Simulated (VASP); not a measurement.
# Al5Si (Al (0001), 6 layers) in VASP: further runs

The runs below take Al5Si (Al (0001), 6 layers) through single point, with PBEsol.

All numbers are computed with VASP 6.6.1; they aren't measurements. Logs are shortened: lines on timing, memory, paths and dates and some standing lists are left out, and cuts for length are marked.

## Step 1: The cell of the first run

The cell holds a slab with vacuum, 6 atoms: a = 2.845 Å, b = 2.845 Å, c = 27.635 Å, α = 90.00°, β = 90.00°, γ = 120.00°.

## Step 2: Single point, PBEsol

INCAR reads:

```
PREC     = Accurate       # precision mode
ENCUT    = 520            # plane-wave cutoff, eV
EDIFF    = 1E-6           # SCF threshold, eV
ISMEAR   = -1             # smearing method
SIGMA    = 0.1            # smearing width, eV
LREAL    = False          # projectors in reciprocal space
LASPH    = True           # aspherical terms in the spheres
NELM     = 80             # most SCF steps
ALGO     = Normal         # electronic algorithm
ISIF     = 2              # what is computed and relaxed
LWAVE    = False          # write WAVECAR
LCHARG   = True           # write CHGCAR
LDIPOL   = True         
IDIPOL   = 3            
DIPOL    = 0.5 0.5 0.500
GGA      = PS             # functional
LELF     = True           # ELF
LVHAR    = True         
LVACPOTAV= True         
NBANDS   = 18             # bands
```

KPOINTS reads:

```
regular mesh
0
Gamma
  13 13 1
```

POSCAR reads:

```
Al5Si
1.0
    2.8454993653      0.0000000000      0.0000000000
   -1.4227496826      2.4642747368      0.0000000000
    0.0000000000      0.0000000000     27.6351000000
Si Al
1 5
Direct
    0.8333333333      0.1666666667      0.2866063369
    0.1666666667      0.8333333333      0.3721625656
    0.8333333333      0.1666666667      0.4574975363
    0.1666666667      0.8333333333      0.5425024636
    0.8333333333      0.1666666667      0.6278374288
    0.1666666667      0.8333333333      0.7133936689
```

Potentials or basis: VASP PAW PBE potentials, release 64 (Si, Al).

Started as:

```
> cat potpaw_PBE.64/Si/POTCAR potpaw_PBE.64/Al/POTCAR > POTCAR
> mpirun -np 1 vasp_std > vasp.out
```

OUTCAR:

```text
PREC = Accurate
   ENCUT = 520
   EDIFF = 1E-6
   ISMEAR = -1
   LREAL = False
   LASPH = True
   NELM = 80
   ISIF = 2
   GGA = PS

 ion  position               nearest neighbor table
   1  0.833  0.167  0.287-   2 2.88   2 2.88   2 2.88
   2  0.167  0.833  0.372-   3 2.87   3 2.87   3 2.87   1 2.88   1 2.88   1 2.88
   3  0.833  0.167  0.457-   4 2.87   4 2.87   4 2.87   2 2.87   2 2.87   2 2.87
   4  0.167  0.833  0.543-   3 2.87   3 2.87   3 2.87   5 2.87   5 2.87   5 2.87
   5  0.833  0.167  0.628-   4 2.87   4 2.87   4 2.87   6 2.88   6 2.88   6 2.88
   6  0.167  0.833  0.713-   5 2.88   5 2.88   5 2.88

  LATTYP: Found a hexagonal cell.
 ALAT       =     2.8454993653
 C/A-ratio  =     9.7118629992

  Lattice vectors:

 A1 = (   2.8454993653,   0.0000000000,   0.0000000000)
 A2 = (  -1.4227496826,   2.4642747368,   0.0000000000)
 A3 = (   0.0000000000,   0.0000000000,  27.6351000000)

Analysis of symmetry for initial positions (statically):
=====================================================================
 Subroutine PRICEL returns:
 Original cell was already a primitive cell.

 Routine SETGRP: Setting up the symmetry group for a
 hexagonal supercell.

 Subroutine GETGRP returns: Found  6 space group operations
 (whereof  2 operations were pure point group operations)
 out of a pool of 24 trial point group operations.

The static configuration has the point symmetry C_1h.
 The point group associated with its full space group is C_3v.

Analysis of symmetry for dynamics (positions and initial velocities):
=====================================================================
 Subroutine PRICEL returns:
 Original cell was already a primitive cell.

 Routine SETGRP: Setting up the symmetry group for a
 hexagonal supercell.

 Subroutine GETGRP returns: Found  6 space group operations
 (whereof  2 operations were pure point group operations)
 out of a pool of 24 trial point group operations.

The dynamic configuration has the point symmetry C_1h.
 The point group associated with its full space group is C_3v.

 Subroutine INISYM returns: Found  6 space group operations
 (whereof  2 operations are pure point group operations),
 and found     1 'primitive' translations

----------------------------------------------------------------------------------------

                                     Primitive cell

  volume of cell :     193.7799

  direct lattice vectors                    reciprocal lattice vectors
     2.845499365  0.000000000  0.000000000     0.351432164  0.202899455  0.000000000
    -1.422749683  2.464274737  0.000000000     0.000000000  0.405798909  0.000000000
     0.000000000  0.000000000 27.635100000     0.000000000  0.000000000  0.036185865

  length of vectors
     2.845499365  2.845499365 27.635100000     0.405798909  0.405798909  0.036185865

  position of ions in fractional coordinates (direct lattice)
     0.833333333  0.166666667  0.286606337
     0.166666667  0.833333333  0.372162566
     0.833333333  0.166666667  0.457497536
     0.166666667  0.833333333  0.542502464
     0.833333333  0.166666667  0.627837429
     0.166666667  0.833333333  0.713393669

  ion indices of the primitive-cell ions
   primitive index   ion index
                 1           1
                 2           2
                 3           3
                 4           4
                 5           5
                 6           6

----------------------------------------------------------------------------------------

 KPOINTS: regular mesh

Automatic generation of k-mesh.
 Grid dimensions read from file:
 generate k-points for:   13   13    1

 Generating k-lattice:

  Cartesian coordinates                     Fractional coordinates (reciprocal lattice)
     0.027033243  0.015607650  0.000000000     0.076923077 -0.000000000  0.000000000
     0.000000000  0.031215301  0.000000000     0.000000000  0.076923077  0.000000000
     0.000000000  0.000000000  0.036185865     0.000000000  0.000000000  1.000000000

  Length of vectors
     0.031215301  0.031215301  0.036185865

  Shift w.r.t. Gamma in fractional coordinates (k-lattice)
     0.000000000  0.000000000  0.000000000

 Subroutine IBZKPT returns following result:
 ===========================================

 Found     21 irreducible k-points:

 Following reciprocal coordinates:
            Coordinates               Weight
  0.000000  0.000000  0.000000      1.000000
  0.076923  0.000000  0.000000      6.000000
  0.153846  0.000000  0.000000      6.000000
  0.230769  0.000000  0.000000      6.000000
  0.307692  0.000000  0.000000      6.000000
  0.384615  0.000000  0.000000      6.000000
[... 13 lines left out ...]
  0.384615  0.230769  0.000000      6.000000
  0.307692  0.307692  0.000000      6.000000
   k-points           NKPTS =     21   k-points in BZ     NKDIM =     21   number of bands    NBANDS=     18
   number of dos      NEDOS =    301   number of ions     NIONS =      6
   total plane-waves  NPLWV = 120960
   dimension x,y,z NGX =    24 NGY =   24 NGZ =  210
   dimension x,y,z NGXF=    48 NGYF=   48 NGZF=  420
   ions per type =               1   5
   NGX,Y,Z   is equivalent  to a cutoff of  14.02, 14.02, 12.63 a.u.
   NGXF,Y,Z  is equivalent  to a cutoff of  28.04, 28.04, 25.27 a.u.
 SYSTEM =  unknown system
   PREC   = accura    normal or accurate (medium, high low for compatibility)
   ISTART =      0    job   : 0-new  1-cont  2-samecut
   ICHARG =      2    charge: 1-file 2-atom 10-const
   ISPIN  =      1    spin polarized calculation?
   LNONCOLLINEAR =      F non collinear calculations
   LSORBIT =      F    spin-orbit coupling
   LASPH  =      T    aspherical Exc in radial PAW
   ENCUT  =  520.0 eV  38.22 Ry    6.18 a.u.   5.29  5.29 51.38*2*pi/ulx,y,z
   NELM   =     80;   NELMIN=  2; NELMDL= -5     # of ELM steps
   EDIFF  = 0.1E-05   stopping-criterion for ELM
   LREAL  =      F    real-space projection
   EDIFFG = 0.1E-04   stopping-criterion for IOM
   NSW    =      0    number of steps for IOM
   IBRION =     -1    ionic relax: 0-MD 1-quasi-New 2-CG
   NFREE  =      0    steps in history (QN), initial steepest desc. (CG)
   ISIF   =      2    stress and relaxation
   ISYM   =      2    0-nonsym 1-usesym 2-fastsym
   POTIM  = 0.5000    time-step for ionic-motion
   TEBEG  =    0.0;   TEEND  =   0.0 temperature during run
   PSTRESS=    0.0 pullay stress
   NELECT =      19.0000    total number of electrons
   NUPDOWN=      -1.0000    fix difference up-down
   EMIN   =  10.00;   EMAX   =-10.00  energy-range for DOS
   EFERMI =   0.00;   METHOD = LEGACY
   ISMEAR =    -1;   SIGMA  =   0.10  broadening in eV -4-tet -1-fermi 0-gaus
   EFERMI_NEDOS =   21; number of points for ismear=-14 and -15
   IALGO  =     38    algorithm
   IMIX   =      4    mixing-type and parameters
     AMIX     =   0.40;   BMIX     =  1.00
     AMIX_MAG =   1.60;   BMIX_MAG =  1.00
  volume/ion in A,a.u.               =      32.30       217.95
  Fermi-wavevector in a.u.,A,eV,Ry     =   0.754901  1.426555  7.753620  0.569875
  Thomas-Fermi vector in A             =   1.852673
   LORBIT       =      0    0 simple, 1 ext, 2 COOP (PROOUT), +10 PAW based schemes
   GGA     = PS    functional components
   LHFCALC =     F    Hartree Fock is set to
   AEXX    =    0.0000 exact exchange contribution
   IVDW    =     0    specifies the selected vdW correction
   LEPSILON=     F    determine dielectric tensor
   LRPA    =     F    only Hartree local field effects (RPA)
 non-spin polarized calculation
  energy-cutoff  :      520.00
  volume of cell :      193.78
 maximum number of plane-waves:      5257
 NGX is ok and might be reduce to    24
   NGX = 11   NGY = 11   NGZ =103

 dipolmoment           0.000000      0.000000      0.004544 electrons x Angstroem

 number of electron      19.0000000 magnetization

 dipolmoment           0.000000      0.000000     -0.017882 electrons x Angstroem

 Free energy of the ion-electron system (eV)
  ---------------------------------------------------
  ext. energy  EPLUGINS =         0.00000000
  ---------------------------------------------------
  free energy    TOTEN  =       -24.86021180 eV

  energy without entropy =      -24.76630934  energy(sigma->0) =      -24.81326057

 E-fermi :   2.0167     XC(G=0):  -5.9135

 val. band max:        2.0083538870   @ k =   0.2308   0.1538   0.0000
 cond. band min:       2.0235096128   @ k =   0.3077   0.0000   0.0000
 fundamental gap:      0.0151557258
 Fermi energy:         2.0167056430

 k-point     1 :       0.0000    0.0000    0.0000
  band No.  band energies     occupation
      1      -9.4417      2.00000
      2      -8.7884      2.00000
      3      -8.0410      2.00000
      4      -6.9171      2.00000
      5      -5.4924      2.00000
      6      -3.7962      2.00000
[... 10 lines left out ...]
     17      10.6525      0.00000
     18      10.7989      0.00000

 k-point     2 :       0.0769    0.0000    0.0000
  band No.  band energies     occupation
      1      -9.3002      2.00000
      2      -8.6449      2.00000
      3      -7.8982      2.00000
      4      -6.7751      2.00000
      5      -5.3514      2.00000
      6      -3.6558      2.00000
[... 10 lines left out ...]
     17      10.1645      0.00000
     18      10.4888      0.00000

 k-point     3 :       0.1538    0.0000    0.0000
  band No.  band energies     occupation
      1      -8.8764      2.00000
      2      -8.2151      2.00000
      3      -7.4705      2.00000
      4      -6.3500      2.00000
      5      -4.9293      2.00000
      6      -3.2365      2.00000
[... 349 lines left out ...]
 k-point    20 :       0.3846    0.2308    0.0000
  band No.  band energies     occupation
      1      -3.1046      2.00000
      2      -2.2239      2.00000
      3      -2.0023      2.00000
      4      -1.8325      2.00000
      5      -1.3549      2.00000
      6      -1.1076      2.00000
[... 10 lines left out ...]
     17       4.2285      0.00000
     18       4.6461      0.00000

 k-point    21 :       0.3077    0.3077    0.0000
  band No.  band energies     occupation
      1      -2.9547      2.00000
      2      -2.0873      2.00000
      3      -1.4215      2.00000
      4      -1.1173      2.00000
      5      -0.5908      2.00000
      6      -0.5175      2.00000
[... 10 lines left out ...]
     17       3.8878      0.00000
     18       4.6532      0.00000

------------------------ aborting loop because EDIFF is reached ----------------------------------------

  FORCE on cell =-STRESS in cart. coord.  units (eV):
  Direction    XX          YY          ZZ          XY          YZ          ZX
  --------------------------------------------------------------------------------------
  -------------------------------------------------------------------------------------
  Total       -2.7041737     -2.7041737     -1.6028570     -0.0000000      0.0000000      0.0000000
  in kB      -22.3581831    -22.3581831    -13.2524665     -0.0000000      0.0000000      0.0000000
  external PRESSURE =     -19.3229442 kB  Pullay stress =       0.0000000 kB

 VOLUME and BASIS-vectors are now :
 -----------------------------------------------------------------------------
  energy-cutoff  :      520.00
  volume of cell :      193.78
      direct lattice vectors                 reciprocal lattice vectors
     2.845499365  0.000000000  0.000000000     0.351432164  0.202899455  0.000000000
    -1.422749683  2.464274737  0.000000000     0.000000000  0.405798909  0.000000000
     0.000000000  0.000000000 27.635100000     0.000000000  0.000000000  0.036185865

 POSITION                                       TOTAL-FORCE (eV/Angst)
 -----------------------------------------------------------------------------------
      2.13412      0.41071      7.92039        -0.000000      0.000000      0.566184
     -0.71137      2.05356     10.28475        -0.000000     -0.000000     -0.527348
      2.13412      0.41071     12.64299        -0.000000     -0.000000     -0.042187
     -0.71137      2.05356     14.99211        -0.000000      0.000000      0.080117
      2.13412      0.41071     17.35035         0.000000     -0.000000     -0.078298
     -0.71137      2.05356     19.71471        -0.000000     -0.000000      0.001531
 -----------------------------------------------------------------------------------
    total drift:                                0.000000      0.000000     -0.000055

  FREE ENERGIE OF THE ION-ELECTRON SYSTEM (eV)
  ---------------------------------------------------
  free  energy   TOTEN  =       -24.8602118003 eV

  energy  without entropy=      -24.7663093354  energy(sigma->0) =      -24.81326057

 vacuum level on the upper side and lower side of the slab         6.087         6.547
```

It took 3.5 min on 1 thread of Intel Xeon Platinum 8375C at 2.90GHz (Ice Lake), shared host; peak memory 0.34 GiB.

What came out:

```
Free energy   : -24.8602 eV
Largest force : 0.566 eV/Å
```

Forces in eV/Å, atoms in the order of the input:
```
Si   0.000  0.000  0.566
Al   0.000  0.000 -0.527
Al   0.000  0.000 -0.042
Al   0.000  0.000  0.080
Al   0.000  0.000 -0.078
Al   0.000  0.000  0.002
```

Levels at points of the mesh, in eV from the Fermi level:
```tsv
k point	band 6	band 7	band 8	band 9	band 10	band 11	band 12	band 13
(0.00, 0.00, 0.00)	-5.81	-4.03	-2.02	0.09	2.20	3.64	4.46	4.66
```

Caveat: the PAW data sets were made with another functional, which shifts forces and pressure a little.

(Continued in part 2 of 2.)
